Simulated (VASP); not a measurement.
An input for the unnamed code (written as the equivalent of a VASP run, and not itself run):

Unnamed-code input:
```yaml
crystal:
  lattice:
    - [3.5791780, 0.0000000, 0.0000000]
    - [-1.7895890, 3.0996590, 0.0000000]
    - [0.0000000, 0.0000000, 11.5160290]
  atoms:
    - { symbol: Tb, position: [0.0163000, -0.0020780, -0.0000760], spin: 6 }
    - { symbol: Tb, position: [-0.0012910, 0.0100820, 0.5019760], spin: 6 }
    - { symbol: Tb, position: [0.3253660, 0.6573670, 0.2488840], spin: 6 }
    - { symbol: Tb, position: [0.6596240, 0.3346290, 0.7492160], spin: 6 }
kpoints:
  mp_grid: { grid: [5, 5, 2] }
hamiltonian:
  xc: pbe
  pseudopotentials: { kind: paw }
magnetization: { spin_polarized: true }
scf:
  occupations: { method: fermi_dirac, width: 0.1 }
  max_iter: 100
output: { forces: true, stress: true, eigenvalues: true }
```

**Question.** Translate this input to VASP (INCAR, KPOINTS, POSCAR, choice of POTCAR).

**Answer.** One answer among several that fit: 
### KPOINTS
```
kpoints
0
G
  5 5 2
```

File POSCAR:
```
Tb
1
    3.5791780000     0.0000000000     0.0000000000
   -1.7895890000     3.0996590000     0.0000000000
    0.0000000000     0.0000000000    11.5160290000
Tb
4
Direct
  0.0163000000  -0.0020780000  -0.0000760000
 -0.0012910000   0.0100820000   0.5019760000
  0.3253660000   0.6573670000   0.2488840000
  0.6596240000   0.3346290000   0.7492160000
```

**INCAR**
```
# general
SYSTEM   =  Tb
PREC     =  Accurate
ENCUT    =  300   # plane-wave cut-off (eV)
LREAL    =  F
LASPH    =  T

# electronic loop
EDIFF    =  1E-6   # SCF stop (eV)
NELM     =  100   # most electronic steps
ALGO     =  Normal
LMAXMIX  =  6   # l cut-off of mixed one-centre charges

# smearing
ISMEAR   =  -1   # Fermi-Dirac
SIGMA    =  0.1

# functional
GGA      =  PE   # PBE

# spin
ISPIN    =  2
MAGMOM   =  4*6.0

# ions
ISIF     =  2   # forces and stress, cell fixed

# output
LWAVE    =  F
LCHARG   =  F
LORBIT   =  11   # lm-projected
```

POTCAR, in this order: Tb (PBE.64 set). Program: vasp_std.

The two are equivalent in intent, not identical: each code has its own PAW files, so the cut-off isn't converted (ENCUT is set for VASP's; basis.ecutwfc is left out, and the unnamed code then takes the one that its files recommend); the unnamed code stops its SCF on the density residual and VASP on the energy change (EDIFF).

The structure was generated: Tb was put into an ordered model structure, which need not be its known phase. The cell was not relaxed at this level, atoms are displaced from their ideal sites. The k-mesh is coarse (spacing up to 0.41 per Å, 2π included), so the numbers may not be converged in it.
